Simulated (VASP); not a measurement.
**1T-SrCl2 monolayer: relaxation and electronic structure**

Wanted: how 1T-SrCl2 monolayer relaxes, and what it costs to take an electron out.

Method: PBE with D3(BJ); plane waves and PAW (Cl, Sr_sv), in VASP 6.6.1.

### Step 1. Set-up

The cell holds 3 atoms: 2 Cl and 1 Sr. Its edges and angles: a = 4.008 Å, b = 4.008 Å, c = 21.471 Å, α = 90.0°, β = 90.0°, γ = 120.0°. Vacuum lies along c.

### Step 2. Relaxing the slab

The sheet's cell relaxes in its plane with the atoms, while the vacuum is kept.

Contents of INCAR:

```
SYSTEM = SrCl2
PREC = Normal
ENCUT = 400
EDIFF = 1E-05
NELM = 120
ISMEAR = -1
SIGMA = 0.05
LREAL = .FALSE.
ALGO = Fast
GGA = PE
IVDW = 12
NBANDS = 18
LORBIT = 11
LWAVE = .FALSE.
LCHARG = .FALSE.
KPAR = 2
IBRION = 2
NSW = 40
ISIF = 3
EDIFFG = -0.02
POTIM = 0.4
IDIPOL = 3
LDIPOL = .TRUE.
DIPOL = 0.5 0.5 0.5
LATTICE_CONSTRAINTS = .TRUE. .TRUE. .FALSE.
```

Contents of POSCAR:

```
SrCl2
1.0
    4.0080650000      0.0000000000      0.0000000000
   -2.0040325000      3.4710861100      0.0000000000
    0.0000000000      0.0000000000     21.4708469102
Cl Sr
2 1
Direct
    0.6666666667      0.3333333333      0.4191730320
    0.3333333333      0.6666666667      0.5808269680
    0.0000000000      0.0000000000      0.5000000000
```

Contents of KPOINTS:

```
Automatic mesh
0
Gamma
12 12 1
0 0 0
```

Potentials, in the order of the species: Cl and Sr_sv (PBE family, release 64).

Command:

```bash
mpirun -np 2 vasp_std
```

What it wrote:

```text
[banner, memory and clock lines left out]
running    2 mpi-ranks, on    1 nodes
 distrk:  each k-point on    1 cores,    2 groups
 distr:  one band on    1 cores,    1 groups

 POSCAR found type information on POSCAR ClSr
 POSCAR found :  2 types and       3 ions
 LDA part: xc-table for (Slater+PW92), standard interpolation
 POSCAR, INCAR and KPOINTS ok, starting setup
 FFT: planning ... GRIDC
 FFT: planning ... GRID_SOFT
 FFT: planning ... GRID
 WAVECAR not read
 entering main loop
       N       E                     dE             d eps       ncg     rms          rms(c)
DAV:   1     0.171820521507E+03    0.17182E+03   -0.86290E+03   780   0.800E+02
DAV:   2     0.115332885570E+02   -0.16029E+03   -0.15750E+03   964   0.195E+02
DAV:   3    -0.116891340196E+02   -0.23222E+02   -0.23172E+02   964   0.749E+01
DAV:   4    -0.125907364875E+02   -0.90160E+00   -0.89979E+00  1166   0.136E+01
DAV:   5    -0.126029375798E+02   -0.12201E-01   -0.12198E-01  1062   0.138E+00    0.174E+01
RMM:   6    -0.122702437315E+02    0.33269E+00   -0.64827E-01   684   0.375E+00    0.108E+01
RMM:   7    -0.122953469513E+02   -0.25103E-01   -0.90334E-01   694   0.460E+00    0.135E+00
RMM:   8    -0.122724085697E+02    0.22938E-01   -0.94979E-02   722   0.176E+00    0.423E-01
RMM:   9    -0.122728203722E+02   -0.41180E-03   -0.13331E-02   751   0.605E-01    0.130E-01
RMM:  10    -0.122733089064E+02   -0.48853E-03   -0.34684E-03   873   0.233E-01    0.553E-02
RMM:  11    -0.122735730033E+02   -0.26410E-03   -0.11746E-03   897   0.126E-01    0.417E-02
RMM:  12    -0.122738849916E+02   -0.31199E-03   -0.54929E-04   823   0.878E-02    0.184E-02
RMM:  13    -0.122740563222E+02   -0.17133E-03   -0.24353E-04   783   0.544E-02    0.133E-02
RMM:  14    -0.122743126352E+02   -0.25631E-03   -0.12432E-04   708   0.428E-02    0.712E-03
RMM:  15    -0.122744663795E+02   -0.15374E-03   -0.10154E-04   680   0.342E-02    0.102E-02
RMM:  16    -0.122745399318E+02   -0.73552E-04   -0.34660E-05   559   0.224E-02    0.314E-03
RMM:  17    -0.122745543014E+02   -0.14370E-04   -0.13697E-05   430   0.130E-02    0.331E-03
RMM:  18    -0.122745611690E+02   -0.68676E-05   -0.61975E-06   396   0.982E-03
   1 F= -.12714822E+02 E0= -.12714822E+02  d E =-.127148E+02
 curvature:   0.00 expect dE= 0.000E+00 dE for cont linesearch  0.000E+00
 trial: gam= 0.00000 g(F)=  0.176E-01 g(S)=  0.740E-01 ort = 0.000E+00 (trialstep = 0.100E+01)
 search vector abs. value=  0.916E-01
 bond charge predicted
       N       E                     dE             d eps       ncg     rms          rms(c)
DAV:   1    -0.126535346674E+02   -0.37898E+00   -0.87922E+00   768   0.189E+01    0.362E+00
RMM:   2    -0.124124688503E+02    0.24107E+00   -0.53302E-01   688   0.456E+00    0.167E+00
RMM:   3    -0.123739797051E+02    0.38489E-01   -0.17193E-01   697   0.253E+00    0.933E-01
RMM:   4    -0.123687115949E+02    0.52681E-02   -0.22901E-02   756   0.104E+00    0.608E-01
RMM:   5    -0.123683175652E+02    0.39403E-03   -0.14937E-02   826   0.703E-01    0.319E-01
RMM:   6    -0.123685897121E+02   -0.27215E-03   -0.43957E-03   902   0.343E-01    0.719E-02
RMM:   7    -0.123687749805E+02   -0.18527E-03   -0.14190E-03   966   0.181E-01    0.520E-02
RMM:   8    -0.123688563719E+02   -0.81391E-04   -0.46177E-04   948   0.108E-01    0.257E-02
RMM:   9    -0.123688863087E+02   -0.29937E-04   -0.27926E-04   852   0.751E-02    0.109E-02
RMM:  10    -0.123689048305E+02   -0.18522E-04   -0.11841E-04   681   0.484E-02    0.681E-03
RMM:  11    -0.123689235475E+02   -0.18717E-04   -0.72591E-05   645   0.377E-02    0.883E-03
RMM:  12    -0.123689384806E+02   -0.14933E-04   -0.39105E-05   574   0.272E-02    0.417E-03
RMM:  13    -0.123689437108E+02   -0.52302E-05   -0.23849E-05   534   0.207E-02
   2 F= -.12789464E+02 E0= -.12789464E+02  d E =-.746415E-01
[...]
3 F= -.12846712E+02 E0= -.12846712E+02  d E =-.131890E+00
[...]
4 F= -.12901126E+02 E0= -.12901126E+02  d E =-.544141E-01
[...]
5 F= -.12993436E+02 E0= -.12993436E+02  d E =-.146724E+00
[...]
6 F= -.13001532E+02 E0= -.13001532E+02  d E =-.154820E+00
[...]
7 F= -.13007066E+02 E0= -.13007066E+02  d E =-.553342E-02
[...]
8 F= -.13007659E+02 E0= -.13007659E+02  d E =-.612611E-02
 curvature:  -1.97 expect dE=-0.202E-03 dE for cont linesearch -0.185E-04
 ZBRENT: interpolating
 opt :   1.7941  next Energy=   -13.007676 (dE=-0.614E-02)
 bond charge predicted
       N       E                     dE             d eps       ncg     rms          rms(c)
DAV:   1    -0.126257450805E+02    0.21915E-03   -0.11648E-02   846   0.675E-01    0.121E-01
RMM:   2    -0.126254823473E+02    0.26273E-03   -0.63475E-04   684   0.156E-01    0.543E-02
RMM:   3    -0.126254365988E+02    0.45748E-04   -0.25651E-04   697   0.941E-02    0.279E-02
RMM:   4    -0.126254366454E+02   -0.46594E-07   -0.28581E-05   557   0.338E-02
   9 F= -.13007646E+02 E0= -.13007646E+02  d E =-.611327E-02
 curvature:  -1.86 expect dE=-0.809E-04 dE for cont linesearch -0.101E-05
 trial: gam= 0.07164 g(F)=  0.220E-04 g(S)=  0.216E-04 ort =-0.858E-04 (trialstep = 0.236E+01)
 search vector abs. value=  0.101E-03
 reached required accuracy - stopping structural energy minimisation
```

Run time: 83 s. Hardware: 2 MPI ranks of AMD EPYC 9R45, shared host; peak memory 0.47 GiB; 2.6 min of CPU time.

Lines that name or quote the potential files are left out of all logs, and their timing lines are given in words.

From OUTCAR (step 2):

```text
ion  position               nearest neighbor table
   1  0.667  0.333  0.419-   3 2.89   3 2.89   3 2.89
   2  0.333  0.667  0.581-   3 2.89   3 2.89   3 2.89
   3  0.000  0.000  0.500-   1 2.89   2 2.89   2 2.89   1 2.89   1 2.89   2 2.89

  LATTYP: Found a hexagonal cell.
 ALAT       =     4.0080650000
 C/A-ratio  =     5.3569108560

 Subroutine GETGRP returns: Found 12 space group operations
 (whereof 12 operations were pure point group operations)

The static configuration has the point symmetry D_3d.

 Found     19 irreducible k-points:

   k-points           NKPTS =     19   k-points in BZ     NKDIM =     19   number of bands    NBANDS=     18

   dimension x,y,z NGX =    20 NGY =   20 NGZ =  108
   dimension x,y,z NGXF=    40 NGYF=   40 NGZF=  216

   ENCUT  =  400.0 eV  29.40 Ry    5.42 a.u.   6.54  6.54 35.01*2*pi/ulx,y,z

   NELECT =      24.0000    total number of electrons

 k-points in reciprocal lattice and weights: Automatic mesh
   0.00000000  0.00000000  0.00000000       0.007
   0.08333333  0.00000000  0.00000000       0.042
   0.16666667  0.00000000  0.00000000       0.042
   0.25000000  0.00000000  0.00000000       0.042
   0.33333333  0.00000000  0.00000000       0.042
   0.41666667  0.00000000  0.00000000       0.042
   0.50000000  0.00000000  0.00000000       0.021
   0.08333333  0.08333333  0.00000000       0.042
   0.16666667  0.08333333  0.00000000       0.083
[...]
0.33333333  0.25000000  0.00000000       0.083
   0.33333333  0.33333333  0.00000000       0.014

 Edisp (eV)   -0.38169

 dipolmoment           0.000000      0.000000      0.000000 electrons x Angstroem

 average (electrostatic) potential at core
       1 -98.9543       2 -98.9543       3 -44.5134

 E-fermi :  -5.0243

 k-point     1 :       0.0000    0.0000    0.0000
  band No.  band energies     occupation
    ...
      8      -7.1518      2.00000
      9      -7.1517      2.00000
     10      -6.3566      2.00000
     11      -6.3566      2.00000
     12      -6.3098      2.00000
     13      -0.3613      0.00000
     14       0.7348      0.00000
     15       0.7348      0.00000
     16       0.9615      0.00000
     17       1.4762      0.00000
    ...

 k-point     2 :       0.0833    0.0000    0.0000
  band No.  band energies     occupation
    ...
      8      -7.1741      2.00000
      9      -7.1365      2.00000
     10      -6.4290      2.00000
     11      -6.3787      2.00000
     12      -6.2807      2.00000
     13      -0.2171      0.00000
     14       0.6280      0.00000
     15       0.8172      0.00000
     16       0.9908      0.00000
     17       1.4771      0.00000
    ...

 k-point     3 :       0.1667    0.0000    0.0000
  band No.  band energies     occupation
    ...
      8      -7.2133      2.00000
      9      -7.0945      2.00000
     10      -6.5945      2.00000
     11      -6.4383      2.00000
     12      -6.2300      2.00000
     13       0.1156      0.00000
     14       0.5132      0.00000
     15       1.0512      0.00000
     16       1.0557      0.00000
     17       1.4653      0.00000
    ...

 Edisp (eV)   -0.38221

  Total      -0.02896    -0.02896    -0.08708     0.00000     0.00000     0.00000
  in kB      -0.12909    -0.12909    -0.38814     0.00000     0.00000     0.00000
  external pressure =       -0.22 kB  Pullay stress =        0.00 kB

  energy-cutoff  :      400.00
  volume of cell :      359.44
      direct lattice vectors                 reciprocal lattice vectors
     4.396641082 -0.000000000  0.000000000     0.227446358  0.131316216  0.000000000
    -2.198320541  3.807602869  0.000000000     0.000000000  0.262632432  0.000000000
     0.000000000  0.000000000 21.470846910     0.000000000  0.000000000  0.046574781

 POSITION                                       TOTAL-FORCE (eV/Angst)
 -----------------------------------------------------------------------------------
      2.19832      1.26920      9.30932         0.000000      0.000000      0.016879
     -0.00000      2.53840     12.16153        -0.000000      0.000000     -0.016879
      0.00000     -0.00000     10.73542         0.000000      0.000000     -0.000000
 -----------------------------------------------------------------------------------
    total drift:                               -0.000000      0.000000     -0.000000

  FREE ENERGIE OF THE ION-ELECTRON SYSTEM (eV)
  ---------------------------------------------------
  free  energy   TOTEN  =       -13.0076457157 eV

  energy  without entropy=      -13.0076457156  energy(sigma->0) =      -13.00764572

 reached required accuracy - stopping structural energy minimisation

 vacuum level on the upper side and lower side of the slab         1.754         1.754

 total charge
# of ion       s       p       d       tot
------------------------------------------
    1        1.592   3.568   0.000   5.159
    2        1.592   3.568   0.000   5.159
    3        2.002   5.775   0.173   7.950
--------------------------------------------------
tot          5.185  12.911   0.173  18.269

[... 3 further parts left out ...]
```

The gap is read on the k-mesh alone, so it is an upper bound where the band edges lie off the mesh. After so large a change of volume the plane waves of the start cell no longer fit, so the final stress carries a basis-set error. The run keeps the 12 symmetry operations of its start, so it cannot find a distortion of lower symmetry.

The steps of the relaxation:

```tsv
step	energy less that of the first step (eV)	largest force (eV/Å)	pressure (GPa)	volume (Å³)
1	0.0000	0.4770	0.30	298.71
2	-0.0746	0.5642	-0.04	311.89
3	-0.1319	0.6901	-0.52	336.48
4	-0.1863	0.5498	-0.38	339.11
5	-0.2786	0.1280	0.01	347.05
6	-0.2867	0.0351	0.16	350.18
7	-0.2922	0.0330	-0.07	363.10
8	-0.2928	0.0204	-0.03	359.94
9	-0.2928	0.0169	-0.02	359.44
```

```tsv
cell as run	before	after	change
a (Å)	4.008	4.397	+9.7 %
b (Å)	4.008	4.397	+9.7 %
```

The atoms that moved most (Å, along periodic axes as changes of fractional coordinates times the final cell, across vacuum about the mean position):

```tsv
atom	dx	dy	dz	length
Cl2	0.000	0.000	-0.309	0.309
Cl1	0.000	0.000	0.309	0.309
```

The relaxed structure:

```cif
data_structure
_symmetry_space_group_name_H-M 'P 1'
_symmetry_Int_Tables_number 1
_cell_length_a 4.3966
_cell_length_b 4.3966
_cell_length_c 21.4708
_cell_angle_alpha 90.000
_cell_angle_beta 90.000
_cell_angle_gamma 120.000
_cell_volume 359.44
loop_
_atom_site_label
_atom_site_type_symbol
_atom_site_fract_x
_atom_site_fract_y
_atom_site_fract_z
_atom_site_occupancy
Cl1 Cl 0.66667 0.33333 0.43358 1
Cl2 Cl 0.33333 0.66667 0.56642 1
Sr3 Sr 0.00000 0.00000 0.50000 1
```

This step gave:

| Item | Value |
| --- | --- |
| electronic cycles | 107 |
| electrons | 24 |
| free energy (TOTEN) | -13.01 eV |
| Fermi energy | -5.024 eV |
| metallic | no |
| dipole moment | 0, 0, 0 e·Å |
| gap on the k-mesh | 5.851 eV |
| least direct gap on the k-mesh | 5.949 eV |

The run ended after 9 ionic steps, 0.293 eV below its first step, once forces and stress met EDIFFG = -0.02.

(Continued in part 2 of 3.)

[Lines on the potential files, build, host, timing and source positions are cut from VASP's logs without a mark.]

[Logs are printed without paths, hosts, clocks, repeated set-up lines and the standing remarks that a program may print on its own settings, such as how far it seeks lower states.]

[Hosts, paths, dates, database ids (printed as entryN), source tags and the programs' standing remarks are cut or masked in the printed files.]

[Runs that stopped without an error message from VASP are left out.]

[In band tables of VASP the shares of atoms and orbitals are scaled to a sum of 1 inside the atoms' spheres.]
